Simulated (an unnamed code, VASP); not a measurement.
# Cross-check of Ga13H (Ga chain with a H atom on top of one atom) between VASP and the unnamed code, part 2 of 2

One calculation is typed for both programs; each brings its own data sets. How far apart do they land? Of the first pair: The structure shown is the start of the unnamed-code relaxation below; VASP solves that cell, so the two are compared at the walk's first step.

VASP 6.6.1 and the unnamed code.

So far: The structure; the unnamed code: relaxation, PBE; VASP: single point, PBE, start cell, pair 1.

## Step 4: Differences

Known differences besides the potentials themselves: the cutoff is 420 eV in the unnamed code and 400 eV in VASP. Total energies have different zeros and are not compared.

Forces on 7 of the 14 atoms, those with the largest forces and the largest differences (eV/Å; atoms numbered as in POSCAR):

```csv
atom,"unnamed code x, y, z","VASP x, y, z"
Ga3,"0.030, -0.005, 0.100","0.029, -0.005, 0.099"
Ga4,"-0.018, 0.012, -0.192","-0.018, 0.013, -0.194"
Ga5,"-0.041, -0.014, 0.220","-0.039, -0.015, 0.225"
Ga7,"-4.438, -0.240, 0.161","-4.368, -0.235, 0.157"
Ga8,"-0.039, 0.043, -0.080","-0.038, 0.044, -0.082"
Ga9,"-0.104, -0.052, 0.091","-0.103, -0.054, 0.090"
H14,"4.662, 0.222, -0.202","4.594, 0.219, -0.199"
```

The forces differ by 15 meV/Å r.m.s., which is 1.5 % of the r.m.s. force of 0.982 eV/Å (both taken over all components).

## Step 5: unnamed code: relaxation, PBE

This run makes the geometry at which the two programs are then compared.

The structure compared here is the end of the unnamed-code relaxation.

This is the run of step 2 again, met here at its other cell.

## Step 6: VASP: single point, PBE, relaxed atoms in a fixed cell, pair 2

The same cell, functional, mesh and smearing now go to VASP, with its own data sets.

INCAR reads:

```
SYSTEM = Ga13H
PREC = Accurate
ENCUT = 400
EDIFF = 1E-06
NELM = 120
ISMEAR = -1
SIGMA = 0.1
LREAL = .FALSE.
ALGO = Normal
GGA = PE
NBANDS = 105
LORBIT = 11
LWAVE = .FALSE.
LCHARG = .FALSE.
ISIF = 2
LASPH = .TRUE.
GGA_COMPAT = .FALSE.
KPAR = 2
```

POSCAR reads:

```
Ga13H
1.0
    9.0000000000      0.0000000000      0.0000000000
    0.0000000000      9.0000000000      0.0000000000
    0.0000000000      0.0000000000     33.1500000000
Ga H
13 1
Direct
    0.5000000000      0.5000000000      0.0384615385
    0.5000000000      0.5000000000      0.1153846154
    0.5000000000      0.5000000000      0.1923076923
    0.5000000000      0.5000000000      0.2692307692
    0.4449747746      0.4013597516      0.3439929254
    0.4808722861      0.4980236859      0.4229158852
    0.5140696517      0.4467909998      0.5002509276
    0.4806556933      0.4976048301      0.5776393837
    0.4312429381      0.4086120837      0.6564212518
    0.5000000000      0.5000000000      0.7307692308
    0.5000000000      0.5000000000      0.8076923077
    0.5000000000      0.5000000000      0.8846153846
    0.5000000000      0.5000000000      0.9615384615
    0.6918291910      0.4868998182      0.4999528837
```

KPOINTS reads:

```
Automatic mesh
0
Gamma
1 1 3
0 0 0
```

The projector-augmented-wave data sets are Ga_d and H (PBE family, release 64).

The run is started by

```console
$ mpirun -np 4 vasp_std
```

Numbers of over 12 decimals in the logs are rounded to 6 here.

The log of the run:

```text
[banner, memory and clock lines left out]
running    4 mpi-ranks, on    1 nodes
[...]
LDA part: xc-table for (Slater+PW92), standard interpolation
 [... a notice as in an earlier step ...]

 POSCAR, INCAR and KPOINTS ok, starting setup
[...]
entering main loop
       N       E                     dE             d eps       ncg     rms          rms(c)
DAV:   1     0.775343497340E+03    0.77534E+03   -0.63853E+04   592   0.105E+03
DAV:   2     0.391138796121E+02   -0.73623E+03   -0.72092E+03   552   0.249E+02
DAV:   3    -0.230203237973E+02   -0.62134E+02   -0.61095E+02   480   0.792E+01
DAV:   4    -0.263850135272E+02   -0.33647E+01   -0.33462E+01   512   0.200E+01
[...]
DAV:  25    -0.247866216805E+02   -0.42779E-05   -0.99238E-07   320   0.705E-03    0.643E-04
DAV:  26    -0.247866232271E+02   -0.15466E-05   -0.38798E-07   264   0.702E-03    0.208E-04
DAV:  27    -0.247866235481E+02   -0.32098E-06   -0.23501E-07   264   0.325E-03
   1 F= -.24786624E+02 E0= -.24423495E+02  d E =-.726257E+00
```

Parts of OUTCAR (step 6):

```text
  Total       -0.1840741     -0.1376105    -10.0080085     -0.0003981      0.0002860      0.0054014
  in kB       -0.1098335     -0.0821095     -5.9715861     -0.0002376      0.0001706      0.0032229
  external PRESSURE =      -2.0545097 kB  Pullay stress =       0.0000000 kB

 POSITION                                       TOTAL-FORCE (eV/Angst)
 -----------------------------------------------------------------------------------
      4.50000      4.50000      1.27500         0.008871      0.019155      0.033372
      4.50000      4.50000      3.82500        -0.006238     -0.003917      0.061463
      4.50000      4.50000      6.37500        -0.055629     -0.093919     -0.087501
      4.50000      4.50000      8.92500         0.049881      0.082051      0.295567
      4.00477      3.61224     11.40337         0.000807      0.002856      0.003643
      4.32785      4.48221     14.01966        -0.003577     -0.001255     -0.006230
      4.62663      4.02112     16.58332        -0.004720     -0.002292      0.004434
      4.32590      4.47844     19.14875        -0.001411      0.002104      0.000123
      3.88119      3.67751     21.76036        -0.001502     -0.007183     -0.006226
      4.50000      4.50000     24.22500         0.065198      0.075655     -0.290050
      4.50000      4.50000     26.77500        -0.070472     -0.083627      0.089725
      4.50000      4.50000     29.32500        -0.008717     -0.001739     -0.060484
      4.50000      4.50000     31.87500         0.019420      0.009484     -0.038629
      6.22646      4.38210     16.57344         0.008089      0.002627      0.000792
 -----------------------------------------------------------------------------------
    total drift:                               -0.006860     -0.002607      0.002820

  FREE ENERGIE OF THE ION-ELECTRON SYSTEM (eV)
  ---------------------------------------------------
  free  energy   TOTEN  =       -24.7866235481 eV

  energy  without entropy=      -24.0603665766  energy(sigma->0) =      -24.42349506

[... 2 parts as in an earlier step ...]

[... 1 further part left out ...]
[key lines of the parts left out:]
E-fermi :  -2.9001
```

## Step 7: Side by side

Forces on 9 of the 14 atoms, those with the largest forces and the largest differences (eV/Å; atoms numbered as in POSCAR):

```csv
atom,"unnamed code x, y, z","VASP x, y, z"
Ga2,"-0.007, -0.004, 0.060","-0.006, -0.004, 0.061"
Ga3,"-0.057, -0.095, -0.087","-0.056, -0.094, -0.088"
Ga4,"0.048, 0.080, 0.292","0.050, 0.082, 0.296"
Ga7,"-0.005, 0.003, 0.004","-0.005, -0.002, 0.004"
Ga9,"0.003, -0.004, -0.005","-0.002, -0.007, -0.006"
Ga10,"0.063, 0.074, -0.286","0.065, 0.076, -0.290"
Ga11,"-0.072, -0.085, 0.089","-0.070, -0.084, 0.090"
Ga12,"-0.009, -0.002, -0.059","-0.009, -0.002, -0.060"
Ga13,"0.019, 0.009, -0.038","0.019, 0.009, -0.039"
```

The forces differ by 1.8 meV/Å r.m.s., which is 2.4 % of the r.m.s. force of 0.076 eV/Å (both taken over all components).

## Step 8: Results

| Property | Result |
| --- | --- |
| r.m.s. force difference (single point, PBE, start cell, pair 1) | 1.5 % of the r.m.s. force |
| r.m.s. force difference (single point, PBE, relaxed atoms in a fixed cell, pair 2) | 1.8 meV/Å |

**Reading.** The r.m.s. force difference is 1.5 % of the r.m.s. force (single point, PBE, start cell, pair 1), within the 3 % picked in this series as the mark of a large difference. Such differences can come from data sets, numerical settings and the points named under the comparisons, not from the functional's error against experiment.

[Lines on the potential files, build, host, timing and source positions are cut from VASP's logs without a mark.]

[Logs are printed without paths, hosts, clocks, repeated set-up lines and the standing remarks that a program may print on its own settings, such as how far it seeks lower states.]

[Hosts, paths, dates, database ids (printed as entryN), source tags and the programs' standing remarks are cut or masked in the printed files.]

[VASP runs that did not converge can be left out without a line of their own.]
